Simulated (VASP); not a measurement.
VASP runs on Ir₃W (space group P6_3/mmc) share one base input (PBEsol GGA, plane waves, VASP's PBE PAW potentials (set 64)) and change the settings named in each case.

POSCAR:
```
Ir3W
4.5960
  1.0000000000   0.0000000000   0.0000000000
 -0.5000000000   0.8660254569   0.0000000000
  0.0000000000   0.0000000000   0.9551784160
W Ir
2 6
Cart
 -0.0000005000   0.5773505933   0.2387946040
  0.5000005000   0.2886748636   0.7163838120
  0.5000000000   0.5767729543   0.2387946040
 -0.2495000000   0.7213992056   0.7163838120
  0.2505000000   0.1446262513   0.2387946040
  0.0000000000   0.2892525026   0.7163838120
  0.7495000000   0.1446262513   0.2387946040
  0.2495000000   0.7213992056   0.7163838120
```

### KPOINTS
```
Automatic mesh
0
Gamma
6 6 5
0 0 0
```

**INCAR**
```
ALGO = Normal
EDIFF = 1E-6
ENCUT = 300
GGA = PS
ISIF = 2
ISMEAR = 0
LASPH = T
LCHARG = F
LMAXMIX = 6
LREAL = F
LWAVE = F
NELM = 100
PREC = Accurate
SIGMA = 0.2
SYSTEM = Ir3W
```

POTCAR, in this order: W_sv Ir (PBE.64 set). Program: vasp_std.

```json
[
 {"change": "base run", "E(σ→0) (eV/atom)": "-7.0857", "pressure (GPa)": "349.00", "largest force (eV/Å)": "0.405", "−TS (eV)": "-0.0871"},
 {"change": "GGA removed, POTCAR W_sv Ir (LDA.64 set)", "E(σ→0) (eV/atom)": "-7.7234", "pressure (GPa)": "339.67", "largest force (eV/Å)": "0.376", "−TS (eV)": "-0.0862"},
 {"change": "GGA_COMPAT = .FALSE., LNONCOLLINEAR = .TRUE., LSORBIT = .TRUE., MAGMOM = 0.0 0.0 0.0 0.0 0.0 0.0 0.0 0.0 0.0 0.0 0.0 0.0 0.0 0.0 0.0 0.0 0.0 0.0 0.0 0.0 0.0 0.0 0.0 0.0, program vasp_ncl", "E(σ→0) (eV/atom)": "-7.5665", "pressure (GPa)": "348.63", "largest force (eV/Å)": "0.367", "−TS (eV)": "-0.0905"},
 {"change": "KPOINTS 4×4×4 Γ-centred mesh", "E(σ→0) (eV/atom)": "-7.0893", "pressure (GPa)": "349.51", "largest force (eV/Å)": "0.143", "−TS (eV)": "-0.0733"}
]
```
 Energies of different potentials or functionals have different zeros. At this cut-off the stress carries a Pulay error, which pulls relaxed volumes low.

The structure comes from an Ir3W entry of the Crystallography Open Database, whose conditions weren't checked. As given, it is not Ir₃W at ambient pressure: at 10.04 Å³/atom it is severely compressed, most of all in the basal plane (base-run stress 444 GPa in plane, 159 GPa along c), far beyond any Pulay or functional error. All the values above belong to this compressed cell. The cell was not relaxed at this level, and the forces that remain on its atoms are not converged in the k-mesh.
